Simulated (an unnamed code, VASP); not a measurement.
# TePtSe: VASP beside the unnamed code, part 2 of 2

One calculation is typed for both programs; each brings its own data sets. How far apart do they land? The cell is taken from a series of runs on this material, whose earlier steps may have relaxed, scaled, displaced or heated it; both programs get it as it stands.

VASP 6.6.1 and the unnamed code.

So far: Starting point; VASP: zone-centre phonons, PBEsol, pair 1.

### Step 3. The unnamed code: zone-centre phonons, PBEsol, pair 1

Level of this step: the unnamed code beside VASP: Kohn-Sham DFT, plane waves, PBEsol (unnamed code).

The unnamed code runs on its PAW soft_1 files.

The same cell, functional and mesh now go to the unnamed code, which takes its cutoff from its data sets.

The input, input.yaml:

```yaml
crystal:
  lattice:
    - [3.8405849639, 0.0, 0.0]
    - [-1.9202924819, 3.2927837027, 0.0]
    - [0.0, 0.0, 30.0]
  atoms:
    - { symbol: Pt, position: [0.0001187009, 0.0002374019, 0.3336414334] }
    - { symbol: Se, position: [0.3343996124, 0.6687992248, 0.3763972818] }
    - { symbol: Te, position: [0.6654816867, 0.3309633733, 0.2866279514] }
  periodic: [true, true, false]
kpoints:
  mp_grid: { grid: [9, 9, 1] }
hamiltonian:
  xc: pbesol
  pseudopotentials: { kind: paw, paw: { folder: soft_1 }, xc_functional: pbe }
scf:
  occupations: { method: fixed }
output:
  eigenvalues: true
phonons:
  method: dfpt
```

Launch:

```sh
$ dft run input.yaml --threads 4 --pin off --max-ram 16384MiB --backend cpu --events-out ev --progress --plain --runs-dir out
```

Numbers of over 12 decimals in the logs are rounded to 6 here.

What it wrote:

```text
zone centre: on kpoints.mp_grid the ground state, and the responses unless they are solved on pairs of k-points, stand on 25 of the mesh's 81 k-points, reduced under 2 symmetry operations, with k and −k counted as one. Each operation leaves every solved displacement unchanged or reverses it
Engine: dft, aarch64-unknown-linux-gnu
Pseudopotentials: kind: paw
Pseudopotential: Pt, paw, valence charge 18, recommended cutoff 420 eV (normal), soft_1/Pt.paw
Pseudopotential: Se, paw, valence charge 16, recommended cutoff 420 eV (normal), soft_1/Se.paw
Pseudopotential: Te, paw, valence charge 16, recommended cutoff 420 eV (normal), soft_1/Te.paw
Functional definition: PBEsol
  exchange = pbesol_x
  correlation = pbesol_c
Crystal: 3 atoms, lattice volume = 379.386 Å³
Basis set: ecut = 420 eV, 7417 PW (Γ), exchange–correlation on 54×54×432 points (8 copies of the dense FFT grid, shifted against one another)
Bands: 30, of which v1, the nominal top of the filled ones, is band 25 counted from 1 (24 counted from 0)
Symmetry: 2 space group operations
k-points: 25 of 81 (time reversal used)
Non-local potential: Pt, projectors of the file, l = 0: 3, l = 1: 2, l = 2: 2, l = 3: 1
Non-local potential: Se, projectors of the file, l = 0: 2, l = 1: 2, l = 2: 3, l = 3: 1
Non-local potential: Te, projectors of the file, l = 0: 2, l = 1: 2, l = 2: 2, l = 3: 1
PAW form: soft (Blöchl's): semilocal exchange-correlation on the pseudo side does not see the compensation charge
PAW frozen core: Pt, regenerated for the run's functional, and the local potential with it (the file was generated under x = pbe(κ = 0.804, μ = 0.219515), c = pbe(β = 0.066725))
PAW frozen core: Se, regenerated for the run's functional, and the local potential with it (the file was generated under x = pbe(κ = 0.804, μ = 0.219515), c = pbe(β = 0.066725))
PAW frozen core: Te, regenerated for the run's functional, and the local potential with it (the file was generated under x = pbe(κ = 0.804, μ = 0.219515), c = pbe(β = 0.066725))
PAW one-centre angular grid: Pt, 590 points (default); XC on 64 Gauss nodes
PAW one-centre angular grid: Se, 590 points (default); XC on 64 Gauss nodes
PAW one-centre angular grid: Te, 590 points (default); XC on 64 Gauss nodes
Initial density: superposition of atomic densities (neutral atoms: chi_scale 0, normalization atom)
Initial wavefunctions: pseudopotential atomic-orbital guess
Functional: x = pbesol(κ = 0.804, μ = 0.123457), c = pbesol(β = 0.046)
SCF iter   1: F=—  HF=-24712.898243 eV  |F-HF|=—  |Δ(HF+E_count)|=         —  Δρ=2.94e-2  dr2=3.84e0  ethr=3.10e-3  ⟨swp⟩=7.0  Hψ=3381  notcnv=0  defer=74
preconditioner: auto → Resta (q_TF=auto, 1.946 Å⁻¹)  ε∞=2.0  [insulator: Δε(μ)=1.522 eV  Ē_g=9.003 eV  n_scr=44 (ndim 8)  ℏωp=8.9 eV  f_vac=0.778  ε∞_Penn≈2.0  vacuum switching on, ρ_ref=5.9e-3 e/Å³]
SCF iter   2: F=—  HF=-24712.808390 eV  |F-HF|=—  |Δ(HF+E_count)|=   8.99e-2  Δρ=1.92e-2  dr2=5.69e0  ethr=3.10e-3  ⟨swp⟩=4.5  Hψ=2024  notcnv=0  defer=75
SCF iter   3: F=—  HF=-24712.260462 eV  |F-HF|=—  |Δ(HF+E_count)|=   5.48e-1  Δρ=8.73e-3  dr2=1.22e0  ethr=3.10e-3  ⟨swp⟩=4.2  Hψ=1555  notcnv=0  defer=75
SCF iter   4: F=—  HF=-24712.157091 eV  |F-HF|=—  |Δ(HF+E_count)|=   1.03e-1  Δρ=6.46e-3  dr2=7.38e-2  ethr=2.45e-3  ⟨swp⟩=3.4  Hψ=1108  notcnv=0  defer=75
SCF iter   5: F=—  HF=-24712.141712 eV  |F-HF|=—  |Δ(HF+E_count)|=   1.54e-2  Δρ=1.62e-3  dr2=2.09e-2  ethr=1.48e-4  ⟨swp⟩=3.5  Hψ=1368  notcnv=0  defer=75
SCF iter   6: F=—  HF=-24712.140318 eV  |F-HF|=—  |Δ(HF+E_count)|=   1.39e-3  Δρ=3.09e-4  dr2=1.15e-3  ethr=4.19e-5  ⟨swp⟩=3.8  Hψ=1093  notcnv=0  defer=75
SCF iter   7: F=—  HF=-24712.140340 eV  |F-HF|=—  |Δ(HF+E_count)|=   2.15e-5  Δρ=1.05e-4  dr2=9.71e-5  ethr=2.31e-6  ⟨swp⟩=3.3  Hψ=1375  notcnv=0  defer=75
SCF iter   8: F=—  HF=-24712.140350 eV  |F-HF|=—  |Δ(HF+E_count)|=   1.03e-5  Δρ=3.46e-5  dr2=2.29e-5  ethr=1.94e-7  ⟨swp⟩=2.7  Hψ=1360  notcnv=0  defer=75
SCF iter   9: F=—  HF=-24712.140354 eV  |F-HF|=—  |Δ(HF+E_count)|=   4.20e-6  Δρ=1.10e-5  dr2=1.96e-6  ethr=4.58e-8  ⟨swp⟩=2.0  Hψ=1003  notcnv=0  defer=75
SCF iter  10: F=—  HF=-24712.140456 eV  |F-HF|=—  |Δ(HF+E_count)|=   1.02e-4  Δρ=4.84e-6  dr2=1.03e-7  ethr=3.92e-9  ⟨swp⟩=3.7  Hψ=1495  notcnv=0  defer=75
SCF iter  11: F=—  HF=-24712.140456 eV  |F-HF|=—  |Δ(HF+E_count)|=   9.14e-9  Δρ=1.15e-6  dr2=1.14e-8  ethr=2.06e-10  ⟨swp⟩=3.2  Hψ=1361  notcnv=0  defer=75
SCF iter  12: F=—  HF=-24712.140456 eV  |F-HF|=—  |Δ(HF+E_count)|=  1.75e-10  Δρ=5.90e-7  dr2=3.41e-9  ethr=2.27e-11  ⟨swp⟩=3.2  Hψ=1347  notcnv=0  defer=75
SCF iter  13: F=—  HF=-24712.140456 eV  |F-HF|=—  |Δ(HF+E_count)|=  2.33e-10  Δρ=1.08e-7  dr2=1.58e-10  ethr=6.83e-12  ⟨swp⟩=2.8  Hψ=1173  notcnv=0  defer=75
SCF iter  14: F=-24712.140456 eV  HF=-24712.140456 eV  |F-HF|=2.91e-11  |Δ(HF+E_count)|=  2.87e-10  Δρ=5.95e-8  dr2=4.41e-11  ethr=1.00e-12  ⟨swp⟩=30.0  Hψ=7840  notcnv=0
SCF 1 converged in 14 iterations: F = -24712.140456 eV  dr2 = 4.41e-11
  greatest PAW one-centre occupation: 1.000 electrons in one spin orbital (limit 2), on the Pt atom at site 0 (counted from 0), in its partial waves of l = 0
DFPT response loops at Γ: preconditioner auto → none (the input reference at scf.mixing.eps_inf says where Resta's filter doesn't serve); β = 0.50; Broyden in place of MSR1
SCF converged after 14 iterations
Free energy (F): -24712.140456 eV
Harris-Foulkes:  -24712.140456 eV  (|F-HF|=2.91e-11)
Internal energy: -24712.140456 eV  (E = F + TS)
E sigma→0 (E₀):  -24712.140456 eV
Fermi energy:    -5.156497 eV
--- Per-component energies (eV) ---
  E_band       = -1725.122691
  E_kinetic    = 880.482545
  E_local      = -115941.165345  (includes V_loc(G=0)·N_el)
  E_nonlocal   = -77.116259
  E_hartree    = 57391.513663
  E_xc         = -437.083538
  E_vxc        = -463.078571  (∫ρ·V_xc dr)
  E_paw        = -16026.605867  (= ΣΔE_a)
  E_vpaw       = -907.272377  (= ΣTr[D̂ρ^β])
  E_aug_tail   = 0.000830  (compensation charges beyond the density's cutoff)
  E_ewald      = 49496.163221
  E_core_change = 1.670294  (= ΣΔE_core)
  E_smearing   = -0.000000  (= −TS)
  E_closure    = -0.000000  (closes the sum)
  Σ components = -24712.140456   (vs F -24712.140456, Δ=0.00e0)
--- Band table (eV; the first three rows and the last of 25) ---
  k-point 0: bands = [... 21 lower, -6.9875, -5.8596, -5.2338, -5.1565, -2.3974, -2.3893, -1.3332 (-1.3333°), -0.3609, ... 1 higher]
  k-point 1: bands = [... 21 lower, -7.2298, -5.7495, -5.3954, -5.2982, -3.2876, -2.6191, -0.9325 (-0.9332°), -0.0331, ... 1 higher]
  k-point 2: bands = [... 21 lower, -7.7039, -6.0405, -5.6523, -5.4541, -4.1918, -2.8663, -0.3283 (-0.3287°), -0.2551, ... 1 higher]
  k-point 24: bands = [... 21 lower, -7.9077, -7.1006, -6.8920, -5.7510, -4.1696, -3.3095, 0.0268 (0.0269°), 0.7667, ... 1 higher]
  ° read free of the cell's end (the report's vacuum.weakly_bound_levels)
--- Phonons (Γ-DFPT): 9 representative perturbations + reference, on 25 of 81 k-points (Σ response iterations 41) ---
  k mesh reduced under 2 symmetry operations, with k and −k counted as one. Each operation leaves every solved displacement unchanged or reverses it
  ASR residual: 2.276e-4 → 0.000e0 eV/Å²; symmetrization residual: 2.014e-5 eV/Å²
  ASR residual per site (eV/Å²): 2.28e-4 6.53e-5 7.91e-5
  Γ frequencies (cm⁻¹): 0.00 0.00 0.00 151.49 152.36 174.07 200.01 201.66 210.43
  non-analytic LO–TO correction: not included (Born effective charges unavailable; polar crystals: no LO–TO splitting at Γ)
```

The job ended after 2 min (4 threads of Arm Neoverse V1, shared host; peak memory 1.4 GiB).

In the SCF lines HF is the Harris–Foulkes energy and dr2 the Hartree energy of the density residual, in eV; the loop may stop once dr2 is under the threshold and the program's other checks hold. Hψ counts applications of the Hamiltonian.

### Step 4. Differences

Known differences besides the potentials themselves: fixed occupations in the unnamed code, narrow Gaussian smearing in VASP; the unnamed code cuts the interaction across the vacuum, VASP repeats the sheet without a dipole correction; the data sets hold 50 valence electrons in the unnamed code (on its PAW soft_1 files) and 22 in VASP; the cutoff is 420 eV in the unnamed code and 500 eV in VASP; the unnamed code makes its cores anew for this functional, VASP keeps those of its PBE data sets. Total energies have different zeros and are not compared.

The two programs side by side:

| quantity | unnamed code | VASP | difference |
| --- | --- | --- | --- |
| optical mode 1 (cm⁻¹) | 151.5 | 151.6 | -0.08 % |
| optical mode 2 (cm⁻¹) | 152.4 | 152.5 | -0.11 % |
| optical mode 3 (cm⁻¹) | 174.1 | 174.6 | -0.29 % |
| optical mode 4 (cm⁻¹) | 200.0 | 200.6 | -0.27 % |
| optical mode 5 (cm⁻¹) | 201.7 | 202.2 | -0.25 % |
| optical mode 6 (cm⁻¹) | 210.4 | 210.9 | -0.23 % |

Modes are paired by rising frequency, not by their patterns, so a pair may set unlike modes beside each other; they are those without the splitting of longitudinal modes. Where the cell holds vacuum, a pressure given here is an average over it and none of the material.

### Step 5. VASP: zone-centre phonons, PBEsol, pair 2

Second derivatives magnify differences that forces hide, and they need a tight electronic threshold.

The input, INCAR:

```
SYSTEM = TePtSe
PREC = Accurate
ENCUT = 500
EDIFF = 1E-08
NELM = 120
ISMEAR = 0
SIGMA = 0.01
LREAL = .FALSE.
ALGO = Normal
GGA = PS
NBANDS = 17
LASPH = .TRUE.
LORBIT = 11
LWAVE = .FALSE.
LCHARG = .FALSE.
ISIF = 2
IBRION = 8
GGA_COMPAT = .FALSE.
EFERMI = MIDGAP
NELMDL = -8
KPAR = 2
```

The input, POSCAR:

```
TePtSe
1.0
    3.8405849639      0.0000000000      0.0000000000
   -1.9202924819      3.3260441441      0.0000000000
    0.0000000000      0.0000000000     30.0000000000
Pt Se Te
1 1 1
Direct
    0.0000000000      0.0000000000      0.3336073098
    0.3333333333      0.6666666667      0.3760466587
    0.6666666667      0.3333333333      0.2870126981
```

The input, KPOINTS:

```
Automatic mesh
0
Gamma
9 9 1
0 0 0
```

PAW data sets: Pt, Se and Te (PBE family, release 64).

Launch:

```sh
$ mpirun -np 2 vasp_std
```

What it wrote:

```text
[banner, memory and clock lines left out]
running    2 mpi-ranks, on    1 nodes
[...]
[... a notice as in an earlier step ...]

 LDA part: xc-table for (Slater+PW92), standard interpolation
 POSCAR, INCAR and KPOINTS ok, starting setup
[...]
entering main loop
       N       E                     dE             d eps       ncg     rms          rms(c)
DAV:   1     0.163848326471E+03    0.16385E+03   -0.63736E+03   408   0.863E+02
DAV:   2     0.192053670196E+01   -0.16193E+03   -0.15467E+03   721   0.149E+02
DAV:   3    -0.158207200206E+02   -0.17741E+02   -0.17649E+02   537   0.638E+01
DAV:   4    -0.160864951955E+02   -0.26578E+00   -0.26548E+00   534   0.952E+00
[...]
DAV:  30    -0.152969503731E+02   -0.37319E-07    0.26329E-10   412   0.672E-05    0.270E-05
DAV:  31    -0.152969503938E+02   -0.20724E-07    0.38057E-10   418   0.348E-05    0.212E-05
DAV:  32    -0.152969503991E+02   -0.53233E-08    0.52150E-10   432   0.188E-05
   1 F= -.15296950E+02 E0= -.15296950E+02  d E =0.000000E+00
[...]
RMM:   9    -0.404859759546E-01    0.15280E-07   -0.27367E-08  2544   0.105E-04    0.836E-05
RMM:  10    -0.404859869628E-01   -0.11008E-07   -0.30535E-08  2467   0.699E-05    0.124E-05
RMM:  11    -0.404859964603E-01   -0.94975E-08   -0.30202E-08  2571   0.377E-05    0.399E-06
 first order change of Fermi-energy  -0.37028E+00
 force on displaced ion       3 direction 1 :  -8.696  -0.000  -0.000
 Linear response progress:
  Degree of freedom:   6/  6
       N       E                     dE             d eps       ncg     rms          rms(c)
RMM:   1    -0.782886415319E-01   -0.78289E-01    0.28889E-02   940   0.104E+00
RMM:   2    -0.772804238641E-01    0.10082E-02   -0.14739E-03   671   0.212E-01    0.149E-01
RMM:   3    -0.770843247102E-01    0.19610E-03   -0.13333E-04   700   0.597E-02    0.101E-01
RMM:   4    -0.769684621208E-01    0.11586E-03   -0.12220E-04   740   0.515E-02    0.239E-02
[...]
RMM:  17    -0.769938576080E-01   -0.42059E-07   -0.14265E-07   809   0.751E-05    0.993E-06
RMM:  18    -0.769938717120E-01   -0.14104E-07   -0.84188E-08   764   0.511E-05    0.555E-06
RMM:  19    -0.769938781268E-01   -0.64148E-08   -0.67241E-08   709   0.436E-05    0.185E-06
 first order change of Fermi-energy  -0.17423E+00
 force on displaced ion       3 direction 3 :  -0.000  -0.000  -9.998
 Linear response finished
```

OUTCAR, selected parts (step 5):

```text
  Total       -0.0118269     -0.0118269     -0.0113028     -0.0000000      0.0000000     -0.0000000
  in kB       -0.0494465     -0.0494465     -0.0472552     -0.0000000      0.0000000     -0.0000000
  external PRESSURE =      -0.0487161 kB  Pullay stress =       0.0000000 kB

 POSITION                                       TOTAL-FORCE (eV/Angst)
 -----------------------------------------------------------------------------------
      0.00000      0.00000     10.00822        -0.000000      0.000000     -0.005860
     -0.00000      2.21736     11.28140         0.000000     -0.000000      0.004509
      1.92029      1.10868      8.61038        -0.000000      0.000000      0.001351
 -----------------------------------------------------------------------------------
    total drift:                                0.000000     -0.000000     -0.000055

[... 2 further parts left out ...]
```

### Step 6. The unnamed code: zone-centre phonons, PBEsol, pair 2

The same cell, functional and mesh now go to the unnamed code, which takes its cutoff from its data sets.

The cell is taken from a series of runs on this material, whose earlier steps may have relaxed, scaled, displaced or heated it; both programs get it as it stands.

input.yaml, the sections that differ from step 3:

```yaml
crystal:
  lattice:
    - [3.8405849639, 0.0, 0.0]
    - [-1.9202924819, 3.3260441441, 0.0]
    - [0.0, 0.0, 30.0]
  atoms:
    - { symbol: Pt, position: [0.0, 0.0, 0.3336073098] }
    - { symbol: Se, position: [0.3333333333, 0.6666666667, 0.3760466587] }
    - { symbol: Te, position: [0.6666666667, 0.3333333333, 0.2870126981] }
  periodic: [true, true, false]
# kpoints, hamiltonian, scf, output, phonons: as in step 3
```

Launch:

```sh
$ dft run input.yaml --threads 4 --pin off --max-ram 16384MiB --backend cpu --events-out ev --progress --plain --runs-dir out
```

What it wrote:

```text
[...]
Crystal: 3 atoms, lattice volume = 383.219 Å³
Basis set: ecut = 420 eV, 7493 PW (Γ), exchange–correlation on 54×54×432 points (8 copies of the dense FFT grid, shifted against one another)
Bands: 30, of which v1, the nominal top of the filled ones, is band 25 counted from 1 (24 counted from 0)
Symmetry: 6 space group operations
k-points: 25 of 81 (irreducible under 2 space group operations, time reversal used)
[...]
k-point 24: bands = [... 21 lower, -7.8993, -7.1160, -6.8988, -5.7452, -4.1664, -3.3178, -0.0285 (-0.0285°), 0.7483, ... 1 higher]
  ° read free of the cell's end (the report's vacuum.weakly_bound_levels)
[...]
ASR residual: 3.403e-4 → 0.000e0 eV/Å²; symmetrization residual: 5.504e-5 eV/Å²
  ASR residual per site (eV/Å²): 3.40e-4 1.62e-5 1.45e-4
  Γ frequencies (cm⁻¹): 0.00 0.00 0.00 151.59 151.59 173.50 198.49 198.49 209.41
[...]
[key lines of the parts left out:]
SCF converged after 13 iterations
Free energy (F): -24712.143151 eV
Fermi energy:    -5.241833 eV
```

Elapsed: 81 s, on 4 threads of Arm Neoverse V1, shared host; peak memory 1.4 GiB.

### Step 7. Side by side

What differs besides the data sets and the points named for the pairs above, as far as they apply: the data sets hold 50 valence electrons in the unnamed code (on its PAW soft_1 files) and 22 in VASP. Total energies have different zeros and are not compared.

The two programs side by side:

| quantity | unnamed code | VASP | difference |
| --- | --- | --- | --- |
| optical mode 1 to 2 (cm⁻¹) | 151.6 | 151.7 | -0.10 % |
| optical mode 3 (cm⁻¹) | 173.5 | 174.0 | -0.29 % |
| optical mode 4 to 5 (cm⁻¹) | 198.5 | 199.0 | -0.26 % |
| optical mode 6 (cm⁻¹) | 209.4 | 209.9 | -0.22 % |

Modes are paired by rising frequency, not by their patterns, so a pair may set unlike modes beside each other; they are those without the splitting of longitudinal modes. Where the cell holds vacuum, a pressure given here is an average over it and none of the material.

### Step 8. Summary of results

| Property | Result |
| --- | --- |
| r.m.s. difference of the optical zone-centre modes, each program's sorted by frequency (zone-centre phonons, PBEsol, pair 1) | 0.43 cm⁻¹ |
| r.m.s. difference of the optical zone-centre modes, each program's sorted by frequency (zone-centre phonons, PBEsol, pair 2) | 0.42 cm⁻¹ |

In words: The r.m.s. difference of the optical zone-centre modes, each program's sorted by frequency is 0.43 cm⁻¹ (zone-centre phonons, PBEsol, pair 1). The data sets hold unlike numbers of valence electrons (50 in the unnamed code and 22 in VASP), so part of the differences may come from the potentials. Such differences can come from data sets, numerical settings and the points named under the comparisons, not from the functional's error against experiment.

[Lines on the potential files, build, host, timing and source positions are cut from VASP's logs without a mark.]

[Logs are printed without paths, hosts, clocks, repeated set-up lines and the standing remarks that a program may print on its own settings, such as how far it seeks lower states.]

[Hosts, paths, dates, database ids (printed as entryN), source tags and the programs' standing remarks are cut or masked in the printed files.]

[VASP runs that did not converge can be left out without a line of their own.]
